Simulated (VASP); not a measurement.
Given:

```
CELL_PARAMETERS angstrom
     10.93707     0.00000     0.00000
      0.00000    10.93707     0.00000
      0.00000     0.00000    10.93707
ATOMIC_POSITIONS crystal
  Si 0.50000 0.00000 0.00000
  Si 0.62500 0.12500 0.12500
  Si 0.75000 0.25000 0.00000
  Si 0.87500 0.37500 0.12500
  Si 0.75000 0.00000 0.25000
  Si 0.87500 0.12500 0.37500
  Si 0.00000 0.00000 0.00000
  Si 0.12500 0.12500 0.12500
  Si 0.25000 0.25000 0.00000
  Si 0.37500 0.37500 0.12500
  Si 0.50000 0.50000 0.00000
  Si 0.62500 0.62500 0.12500
  Si 0.75000 0.75000 0.00000
  Si 0.87500 0.87500 0.12500
  Si 0.25000 0.00000 0.25000
  Si 0.37500 0.12500 0.37500
  Si 0.50000 0.25000 0.25000
  Si 0.62543 0.37930 0.37866
  Si 0.75000 0.50000 0.25000
  Si 0.87500 0.62500 0.37500
  Si 0.50000 0.00000 0.50000
  Si 0.62500 0.12500 0.62500
  Si 0.75000 0.25000 0.50000
  Si 0.87500 0.37500 0.62500
  Si 0.75000 0.00000 0.75000
  Si 0.87500 0.12500 0.87500
  Si 0.00000 0.50000 0.00000
  Si 0.12500 0.62500 0.12500
  Si 0.25000 0.75000 0.00000
  Si 0.37500 0.87500 0.12500
  Si 0.00000 0.25000 0.25000
  Si 0.12500 0.37500 0.37500
  Si 0.25000 0.50000 0.25000
  Si 0.37597 0.62676 0.37537
  Si 0.50000 0.75000 0.25000
  Si 0.62500 0.87500 0.37500
  Si 0.00000 0.00000 0.50000
  Si 0.12500 0.12500 0.62500
  Si 0.25000 0.25000 0.50000
  Si 0.37612 0.37931 0.62652
  Si 0.62281 0.62123 0.62660
  Si 0.75000 0.75000 0.50000
  Si 0.87500 0.87500 0.62500
  Si 0.25000 0.00000 0.75000
  Si 0.37500 0.12500 0.87500
  Si 0.50000 0.25000 0.75000
  Si 0.62500 0.37500 0.87500
  Si 0.75000 0.50000 0.75000
  Si 0.87500 0.62500 0.87500
  Si 0.00000 0.75000 0.25000
  Si 0.12500 0.87500 0.37500
  Si 0.00000 0.50000 0.50000
  Si 0.12500 0.62500 0.62500
  Si 0.25000 0.75000 0.50000
  Si 0.37500 0.87500 0.62500
  Si 0.00000 0.25000 0.75000
  Si 0.12500 0.37500 0.87500
  Si 0.25000 0.50000 0.75000
  Si 0.37500 0.62500 0.87500
  Si 0.50000 0.75000 0.75000
  Si 0.62500 0.87500 0.87500
  Si 0.00000 0.75000 0.75000
  Si 0.12500 0.87500 0.87500
  As 0.49951 0.49746 0.50355
```
Cell charge -1.

Level of theory: PBE GGA, VASP's PBE PAW potentials (set 64) (plane waves; VASP). Run with PREC = Normal, LREAL = Auto, ISYM = 0, NELECT = 258.0, EDIFF = 1E-5, 400 eV cut-off, 1×1×1 Γ-centred mesh, Gaussian smearing of 0.050 eV, potentials Si As.

The cell is charged, with a uniform compensating background. The supercell is sampled at Γ alone, which is coarse: total energies, pressure and levels can be off, energies of defects by several tenths of an eV.

Problem. The ions are relaxed. Which structure does the run end with?

Solution. 
```
CELL_PARAMETERS angstrom
     10.93707     0.00000     0.00000
      0.00000    10.93707     0.00000
      0.00000     0.00000    10.93707
ATOMIC_POSITIONS crystal
  Si 0.49994 0.00013 0.00021
  Si 0.62544 0.12593 0.12613
  Si 0.74986 0.25007 0.00078
  Si 0.87410 0.37448 0.12603
  Si 0.74982 0.00052 0.25032
  Si 0.87418 0.12599 0.37450
  Si 0.00001 0.99999 0.99998
  Si 0.12563 0.12565 0.12559
  Si 0.25033 0.25026 0.99962
  Si 0.37447 0.37439 0.12590
  Si 0.49996 0.49993 0.00021
  Si 0.62565 0.62566 0.12563
  Si 0.74981 0.74981 0.99947
  Si 0.87440 0.87441 0.12561
  Si 0.25034 0.99973 0.25034
  Si 0.37450 0.12599 0.37446
  Si 0.49996 0.24991 0.24989
  Si 0.63122 0.36941 0.36940
  Si 0.75060 0.50058 0.24960
  Si 0.87439 0.62578 0.37448
  Si 0.49997 0.00009 0.49996
  Si 0.62560 0.12568 0.62561
  Si 0.75057 0.24958 0.50045
  Si 0.87452 0.37430 0.62572
  Si 0.74977 0.99947 0.74979
  Si 0.87443 0.12563 0.87441
  Si 0.99993 0.49998 0.00032
  Si 0.12586 0.62546 0.12601
  Si 0.25013 0.74991 0.00075
  Si 0.37448 0.87426 0.12601
  Si 0.99961 0.25030 0.25027
  Si 0.12584 0.37447 0.37441
  Si 0.24968 0.49982 0.24965
  Si 0.36879 0.63161 0.36881
  Si 0.50053 0.75069 0.24945
  Si 0.62572 0.87429 0.37453
  Si 0.99987 0.99997 0.50003
  Si 0.12585 0.12579 0.62547
  Si 0.24957 0.24966 0.49987
  Si 0.36810 0.36865 0.63232
  Si 0.63116 0.63093 0.63182
  Si 0.75027 0.75019 0.49992
  Si 0.87396 0.87410 0.62547
  Si 0.25025 0.00060 0.74981
  Si 0.37452 0.12589 0.87425
  Si 0.50045 0.24945 0.75076
  Si 0.62572 0.37426 0.87466
  Si 0.75078 0.49936 0.75089
  Si 0.87428 0.62552 0.87427
  Si 0.00057 0.74986 0.25028
  Si 0.12592 0.87431 0.37450
  Si 0.00006 0.49998 0.49998
  Si 0.12552 0.62579 0.62559
  Si 0.24941 0.75071 0.50044
  Si 0.37439 0.87439 0.62569
  Si 0.00070 0.25013 0.74986
  Si 0.12571 0.37445 0.87446
  Si 0.24896 0.50083 0.75117
  Si 0.37435 0.62586 0.87469
  Si 0.49954 0.75063 0.75078
  Si 0.62552 0.87430 0.87429
  Si 0.99938 0.74990 0.74977
  Si 0.12563 0.87444 0.87438
  As 0.49937 0.49996 0.50095
```
Cell charge -1.

Problem. How much energy does the relaxation gain?

Solution. The energy (σ→0) changes by -9.0 meV/atom, in 10 ionic steps.

```json
[
 {"step": "1", "E(σ→0) (eV)": "-332.8346", "max force (eV/Å)": "2.067", "pressure (GPa)": "1.90", "volume (Å³)": "1308.29"},
 {"step": "2", "E(σ→0) (eV)": "-333.3125", "max force (eV/Å)": "0.651", "pressure (GPa)": "1.89", "volume (Å³)": "1308.29"},
 {"step": "3", "E(σ→0) (eV)": "-333.3578", "max force (eV/Å)": "0.392", "pressure (GPa)": "1.90", "volume (Å³)": "1308.29"},
 {"step": "4", "E(σ→0) (eV)": "-333.3582", "max force (eV/Å)": "0.370", "pressure (GPa)": "1.90", "volume (Å³)": "1308.29"},
 {"step": "5", "E(σ→0) (eV)": "-333.4013", "max force (eV/Å)": "0.124", "pressure (GPa)": "1.91", "volume (Å³)": "1308.29"},
 {"step": "6", "E(σ→0) (eV)": "-333.4022", "max force (eV/Å)": "0.104", "pressure (GPa)": "1.91", "volume (Å³)": "1308.29"},
 {"step": "7", "E(σ→0) (eV)": "-333.4098", "max force (eV/Å)": "0.057", "pressure (GPa)": "1.91", "volume (Å³)": "1308.29"},
 {"step": "8", "E(σ→0) (eV)": "-333.4109", "max force (eV/Å)": "0.054", "pressure (GPa)": "1.91", "volume (Å³)": "1308.29"},
 {"step": "9", "E(σ→0) (eV)": "-333.4109", "max force (eV/Å)": "0.056", "pressure (GPa)": "1.91", "volume (Å³)": "1308.29"},
 {"step": "10", "E(σ→0) (eV)": "-333.4124", "max force (eV/Å)": "0.021", "pressure (GPa)": "1.91", "volume (Å³)": "1308.29"}
]
```

The cell is a supercell with a defect, built from Si (diamond): As_Si, charge -1. Arsenic is a shallow donor in silicon, so at this charge two electrons sit in states derived from the conduction band, not in a deep level of the defect: the charge is set by hand and isn't one that isolated As is expected to hold. The run is not spin-polarised, so no state with unpaired spins was tried.
